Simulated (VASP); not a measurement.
Output of a VASP run:

**OUTCAR**
```
 ion  position               nearest neighbor table
   1  0.000  0.000  0.000-   3 2.88   4 2.88   5 2.88   3 2.88   5 2.88   6 2.88   4 2.88   5 2.88
                             6 2.88   3 2.88   4 2.88   6 2.88   2 3.01   2 3.01   2 3.01   2 3.01
   2  0.250  0.250  0.250-   4 2.88   5 2.88   6 2.88   3 2.88   5 2.88   6 2.88   3 2.88   4 2.88
                             5 2.88   3 2.88   4 2.88   6 2.88   1 3.01   1 3.01   1 3.01   1 3.01
   3  0.624  0.624  0.127-   4 2.44   5 2.44   6 2.44   4 2.47   6 2.47   5 2.47   2 2.88   2 2.88
                             2 2.88   1 2.88   1 2.88   1 2.88
   4  0.624  0.127  0.624-   3 2.44   5 2.44   6 2.44   6 2.47   3 2.47   5 2.47   2 2.88   2 2.88
                             2 2.88   1 2.88   1 2.88   1 2.88
   5  0.624  0.624  0.624-   3 2.44   4 2.44   6 2.44   6 2.47   4 2.47   3 2.47   2 2.88   2 2.88
                             2 2.88   1 2.88   1 2.88   1 2.88
   6  0.127  0.624  0.624-   3 2.44   4 2.44   5 2.44   4 2.47   3 2.47   5 2.47   2 2.88   2 2.88
                             2 2.88   1 2.88   1 2.88   1 2.88
  LATTYP: Found a face centered cubic cell.
 ALAT       =     6.9449300000
 Subroutine PRICEL returns:
 Original cell was already a primitive cell.
 Subroutine GETGRP returns: Found 24 space group operations
The static configuration has the point symmetry T_d .
The dynamic configuration has the point symmetry T_d .
The overall configuration has the point symmetry T_d .
 Subroutine INISYM returns: Found 24 space group operations
 Subroutine IBZKPT returns following result:
 Found     16 irreducible k-points:

 Following reciprocal coordinates:
            Coordinates               Weight
  0.000000  0.000000  0.000000      1.000000
  0.166667  0.000000  0.000000      8.000000
  0.333333  0.000000  0.000000      8.000000
  0.500000  0.000000  0.000000      4.000000
  0.166667  0.166667  0.000000      6.000000
  0.333333  0.166667  0.000000     24.000000
  0.500000  0.166667  0.000000     24.000000
 -0.333333  0.166667  0.000000     24.000000
 -0.166667  0.166667  0.000000     12.000000
  0.333333  0.333333  0.000000      6.000000
  0.500000  0.333333  0.000000     24.000000
 -0.333333  0.333333  0.000000     12.000000
  0.500000  0.500000  0.000000      3.000000
  0.500000  0.333333  0.166667     24.000000
 -0.333333  0.333333  0.166667     24.000000
 -0.333333  0.500000  0.166667     12.000000
   k-points           NKPTS =     16   k-points in BZ     NKDIM =     16   number of bands    NBANDS=     44
   number of dos      NEDOS =    301   number of ions     NIONS =      6
   total plane-waves  NPLWV =  21952
   dimension x,y,z NGX =    28 NGY =   28 NGZ =   28
   dimension x,y,z NGXF=    56 NGYF=   56 NGZF=   56
   ions per type =               1   1   4
   PREC   = accura    normal or accurate (medium, high low for compatibility)
   ISTART =      0    job   : 0-new  1-cont  2-samecut
   ICHARG =      2    charge: 1-file 2-atom 10-const
   ISPIN  =      2    spin polarized calculation?
   LNONCOLLINEAR =      F non collinear calculations
   LSORBIT =      F    spin-orbit coupling
   INIWAV =      1    electr: 0-lowe 1-rand  2-diag
   ENCUT  =  300.0 eV  22.05 Ry    4.70 a.u.   6.94  6.94  6.94*2*pi/ulx,y,z
   NELM   =    100;   NELMIN=  2; NELMDL= -5     # of ELM steps
   EDIFF  = 0.1E-05   stopping-criterion for ELM
   LREAL  =      F    real-space projection
   NLSPLINE    = F    spline interpolate recip. space projectors
   LMAXMIX     =    4 max onsite mixed and CHGCAR
   VOSKOWN=      0    Vosko Wilk Nusair interpolation
   EDIFFG = 0.1E-04   stopping-criterion for IOM
   NSW    =      0    number of steps for IOM
   NBLOCK =      1;   KBLOCK =      1    inner block; outer block
   IBRION =     -1    ionic relax: 0-MD 1-quasi-New 2-CG
   NFREE  =      0    steps in history (QN), initial steepest desc. (CG)
   ISIF   =      2    stress and relaxation
   ISYM   =      2    0-nonsym 1-usesym 2-fastsym
   TEIN   =    0.0    initial temperature
   TEBEG  =    0.0;   TEEND  =   0.0 temperature during run
   SMASS  =  -3.00    Nose mass-parameter (am)
   PSTRESS=    0.0 pullay stress
   NELECT =      64.0000    total number of electrons
   EFERMI =   0.00;   METHOD = LEGACY
   ISMEAR =     0;   SIGMA  =   0.14  broadening in eV -4-tet -1-fermi 0-gaus
   IALGO  =     38    algorithm
   LDIAG  =      T    sub-space diagonalisation (order eigenvalues)
   IMIX   =      4    mixing-type and parameters
...
```

OSZICAR:
```
       N       E                     dE             d eps       ncg     rms          rms(c)
DAV:   1     0.407227087869E+03    0.40723E+03   -0.22213E+04  3160   0.130E+03
DAV:   2    -0.168656738485E+02   -0.42409E+03   -0.40433E+03  2820   0.351E+02
DAV:   3    -0.470923693880E+02   -0.30227E+02   -0.28454E+02  3020   0.107E+02
DAV:   4    -0.483888787115E+02   -0.12965E+01   -0.12859E+01  4148   0.189E+01
DAV:   5    -0.484136917276E+02   -0.24813E-01   -0.24796E-01  3488   0.238E+00    0.621E+01
DAV:   6    -0.550376238168E+02   -0.66239E+01   -0.95512E+01  3292   0.112E+02    0.378E+01
DAV:   7    -0.490727464126E+02    0.59649E+01   -0.85655E+01  3256   0.846E+01    0.476E+01
DAV:   8    -0.433797635027E+02    0.56930E+01   -0.26380E+01  3452   0.584E+01    0.187E+01
DAV:   9    -0.421262336228E+02    0.12535E+01   -0.25232E+00  3856   0.135E+01    0.151E+01
DAV:  10    -0.423109168535E+02   -0.18468E+00   -0.57680E-01  3460   0.590E+00    0.101E+01
DAV:  11    -0.424694046220E+02   -0.15849E+00   -0.10301E-01  3712   0.330E+00    0.502E+00
DAV:  12    -0.424677574136E+02    0.16472E-02   -0.13871E-01  3316   0.332E+00    0.120E+00
DAV:  13    -0.424705410925E+02   -0.27837E-02   -0.34888E-02  3308   0.131E+00    0.931E-01
DAV:  14    -0.424716223612E+02   -0.10813E-02   -0.47778E-03  3560   0.510E-01    0.620E-01
DAV:  15    -0.424720488124E+02   -0.42645E-03   -0.92149E-04  4112   0.266E-01    0.291E-01
DAV:  16    -0.424723876972E+02   -0.33888E-03   -0.44183E-04  4244   0.159E-01    0.130E-01
DAV:  17    -0.424724491451E+02   -0.61448E-04   -0.92509E-05  3896   0.943E-02    0.903E-02
DAV:  18    -0.424724206122E+02    0.28533E-04   -0.54375E-05  3860   0.803E-02    0.492E-02
DAV:  19    -0.424724125843E+02    0.80279E-05   -0.32212E-05  3696   0.679E-02    0.231E-02
DAV:  20    -0.424724138114E+02   -0.12271E-05   -0.11132E-05  2800   0.228E-02    0.159E-02
DAV:  21    -0.424724134794E+02    0.33196E-06   -0.49393E-07  1592   0.695E-03
   1 F= -.42472413E+02 E0= -.42443535E+02  d E =-.577569E-01  mag=     5.4870
```

**OUTCAR**
```
------------------------ aborting loop because EDIFF is reached ----------------------------------------
  FORCE on cell =-STRESS in cart. coord.  units (eV):
  Direction    XX          YY          ZZ          XY          YZ          ZX
  --------------------------------------------------------------------------------------
  Total       -3.7531263     -3.7531263     -3.7531263     -0.0000000     -0.0000000      0.0000000
  in kB      -71.8059002    -71.8059002    -71.8059002     -0.0000000     -0.0000000      0.0000000
  external PRESSURE =     -71.8059002 kB  Pullay stress =       0.0000000 kB
  volume of cell :       83.74
      direct lattice vectors                 reciprocal lattice vectors
     0.000000000  3.472465000  3.472465000    -0.143989932  0.143989932  0.143989932
     3.472465000  0.000000000  3.472465000     0.143989932 -0.143989932  0.143989932
     3.472465000  3.472465000  0.000000000     0.143989932  0.143989932 -0.143989932
 POSITION                                       TOTAL-FORCE (eV/Angst)
 -----------------------------------------------------------------------------------
      0.00000      0.00000      0.00000         0.000000      0.000000      0.000000
      1.73623      1.73623      1.73623         0.000000      0.000000      0.000000
      2.60977      2.60977      4.33516         0.044542      0.044542     -0.044542
      2.60977      4.33516      2.60977         0.044542     -0.044542      0.044542
      4.33516      4.33516      4.33516        -0.044542     -0.044542     -0.044542
      4.33516      2.60977      2.60977        -0.044542      0.044542      0.044542
 -----------------------------------------------------------------------------------
    total drift:                                0.000002      0.000002      0.000017
  FREE ENERGIE OF THE ION-ELECTRON SYSTEM (eV)
  ---------------------------------------------------
  free  energy   TOTEN  =       -42.4724134794 eV

  energy  without entropy=      -42.4146565775  energy(sigma->0) =      -42.44353503

 total charge

# of ion       s       p       d       f       tot
--------------------------------------------------
    1        2.247   6.460   1.157   0.061   9.925
    2        0.321   6.194   4.898   0.000  11.413
    3        0.528   0.454   8.317   0.000   9.299
    4        0.528   0.454   8.317   0.000   9.299
    5        0.528   0.454   8.317   0.000   9.299
    6        0.528   0.454   8.317   0.000   9.299
--------------------------------------------------
tot          4.680  14.469  39.324   0.061  58.534

 magnetization (x)

# of ion       s       p       d       f       tot
--------------------------------------------------
    1       -0.013   0.007  -0.023   0.002  -0.026
    2        0.046   0.030   3.784   0.000   3.860
    3       -0.008  -0.017   0.394   0.000   0.370
    4       -0.008  -0.017   0.394   0.000   0.370
    5       -0.008  -0.017   0.394   0.000   0.370
    6       -0.008  -0.017   0.394   0.000   0.370
--------------------------------------------------
tot          0.003  -0.030   5.337   0.002   5.312
```
(Selected blocks of OUTCAR.)

**POSCAR**
```
YMnNi4
1
    0.0000000000     3.4724650000     3.4724650000
    3.4724650000     0.0000000000     3.4724650000
    3.4724650000     3.4724650000     0.0000000000
Y Mn Ni
1 1 4
Direct
  0.0000000000   0.0000000000   0.0000000000
  0.2500000000   0.2500000000   0.2500000000
  0.6242200000   0.6242200000   0.1273400000
  0.6242200000   0.1273400000   0.6242200000
  0.6242200000   0.6242200000   0.6242200000
  0.1273400000   0.6242200000   0.6242200000
```

**Question.** Write an INCAR and KPOINTS that could have produced this output.

**Answer.** Several could match; the one computed here: the input of the run itself, PBEsol GGA, plane waves, VASP's PBE PAW potentials (set 64).

**INCAR**
```
# general
SYSTEM  = YMnNi4
PREC    = Accurate
ENCUT   = 300
LREAL   = .False.
LASPH   = .True.

# electronic loop
EDIFF   = 1E-6
NELM    = 100
ALGO    = Normal
LMAXMIX = 4

# smearing
ISMEAR  = 0
SIGMA   = 0.136

# functional
GGA     = PS

# spin
ISPIN   = 2

# ions
ISIF    = 2

# output
LWAVE   = .False.
LCHARG  = .False.
LORBIT  = 11
```

KPOINTS:
```
Automatic
0
gamma
 6 6 6
0 0 0
```

POTCAR, in this order: Y_sv Mn_pv Ni (PBE.64 set). Program: vasp_std. The INCAR's line for the spin-polarised start is left out here.

At this cut-off the stress carries a Pulay error, which pulls relaxed volumes low. The run has a spin-polarised start. Other spin orders were not tried in this run.

The structure comes from a computed database's YMnNi4 entry; how it stands against other phases isn't given here. The cell was not relaxed at this level.
